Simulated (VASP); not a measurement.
These are PBE GGA, VASP's PBE PAW potentials (set 64) (plane waves; VASP 6.6.1) values and carry that method's errors.

VASP ran on this input.

### INCAR
```
! general
SYSTEM = Ca
PREC   = Accurate
ENCUT  = 400   ! plane-wave cut-off (eV)
LREAL  = .FALSE.
LASPH  = .TRUE.   ! aspherical one-centre terms
NELECT = 10.02

! electronic loop
EDIFF  = 1E-6   ! SCF stop (eV)
NELM   = 100   ! most electronic steps
ALGO   = Normal

! smearing
ISMEAR = 0   ! Gaussian
SIGMA  = 0.05

! functional
GGA    = PE   ! PBE

! ions
ISIF   = 2

! output
LWAVE  = .FALSE.
LCHARG = .FALSE.
```

KPOINTS:
```
Automatic mesh
0
Gamma
10 10 10
0 0 0
```

POSCAR:
```
Ca
1
    0.0000000000     2.8517310000     2.7956580000
    2.8017530000     0.0000000000     2.7956580000
    2.8017530000     2.8517310000     0.0000000000
Ca
1
Direct
  0.0000000000   0.0000000000   0.0000000000
```

POTCAR, in this order: Ca_sv (PBE.64 set). Program: vasp_std.

Output of the run:

OSZICAR:
```
       N       E                     dE             d eps       ncg     rms          rms(c)
DAV:   1     0.539188308811E+02    0.53919E+02   -0.45433E+03  3086   0.829E+02
DAV:   2    -0.818827069608E+00   -0.54738E+02   -0.54490E+02  3176   0.210E+02
DAV:   3    -0.186255750881E+01   -0.10437E+01   -0.10380E+01  4895   0.302E+01
DAV:   4    -0.189728101566E+01   -0.34724E-01   -0.34706E-01  4589   0.428E+00
DAV:   5    -0.189779655788E+01   -0.51554E-03   -0.51501E-03  5009   0.345E-01    0.225E+00
DAV:   6    -0.189204682637E+01    0.57497E-02   -0.12739E-02  4160   0.136E+00    0.138E+00
DAV:   7    -0.189082395178E+01    0.12229E-02   -0.16408E-02  4145   0.177E+00    0.102E-01
DAV:   8    -0.189043485197E+01    0.38910E-03   -0.18321E-03  3979   0.449E-01    0.212E-02
DAV:   9    -0.189045732639E+01   -0.22474E-04   -0.21118E-04  5065   0.885E-02    0.131E-02
DAV:  10    -0.189044993299E+01    0.73934E-05   -0.38435E-05  4130   0.664E-02    0.105E-03
DAV:  11    -0.189044936507E+01    0.56792E-06   -0.18940E-06  4063   0.111E-02
   1 F= -.18904494E+01 E0= -.18897392E+01  d E =-.142040E-02
```

### OUTCAR
```
------------------------ aborting loop because EDIFF is reached ----------------------------------------
  FORCE on cell =-STRESS in cart. coord.  units (eV):
  Direction    XX          YY          ZZ          XY          YZ          ZX
  --------------------------------------------------------------------------------------
  Total       -0.1721370     -0.2002918     -0.1682677      0.0000000      0.0000000      0.0000000
  in kB       -6.1735119     -7.1832557     -6.0347458      0.0000000      0.0000000      0.0000000
  external PRESSURE =      -6.4638378 kB  Pullay stress =       0.0000000 kB
  volume of cell :       44.67
      direct lattice vectors                 reciprocal lattice vectors
     0.000000000  2.851731000  2.795658000    -0.178459700  0.175332105  0.178848772
     2.801753000  0.000000000  2.795658000     0.178459700 -0.175332105  0.178848772
     2.801753000  2.851731000  0.000000000     0.178459700  0.175332105 -0.178848772
 POSITION                                       TOTAL-FORCE (eV/Angst)
 -----------------------------------------------------------------------------------
      0.00000      0.00000      0.00000         0.000000      0.000000      0.000000
 -----------------------------------------------------------------------------------
    total drift:                               -0.000000      0.000000     -0.000000
  FREE ENERGIE OF THE ION-ELECTRON SYSTEM (eV)
  ---------------------------------------------------
  free  energy   TOTEN  =        -1.8904493651 eV

  energy  without entropy=       -1.8890289630  energy(sigma->0) =       -1.88973916
```
(Selected blocks of OUTCAR.)

The cell is charged, with a uniform compensating background.

The compound is Ca in the fcc structure. The cell was not relaxed at this level and is slightly strained from cubic to face-centred orthorhombic (Fmmm). The run is one of a series of settings (ISMEAR = 0, NELECT = 10.02, SIGMA = 0.05 against the base run), some of them coarse on purpose.
